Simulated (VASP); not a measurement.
Data:

```yaml
crystal:
  lattice:
    - [1.65925, -2.87391, 0.00000]
    - [1.65925, 2.87391, 0.00000]
    - [0.00000, 0.00000, 13.48769]
  atoms:
    - { symbol: Mo, position: [0.33333, 0.66667, 0.25000] }
    - { symbol: Mo, position: [0.66667, 0.33333, 0.75000] }
    - { symbol: Se, position: [0.33333, 0.66667, 0.87274] }
    - { symbol: Se, position: [0.66667, 0.33333, 0.37274] }
    - { symbol: Se, position: [0.66667, 0.33333, 0.12726] }
    - { symbol: Se, position: [0.33333, 0.66667, 0.62726] }
```

These are r2SCAN meta-GGA, VASP's PBE PAW potentials (set 64) (plane waves; VASP) values and carry that method's errors. Settings: 400 eV cut-off, 14×14×3 Γ-centred mesh, Gaussian smearing of 0.010 eV, potentials Mo_sv Se.

**Question.** What does the run give for the energy per atom (σ→0)?

**Answer.** 
- energy per atom (σ→0) = -18.982 eV/atom

The compound is MoSe2 in the 2H layered structure. It was relaxed first, which changed the volume by +6 %.
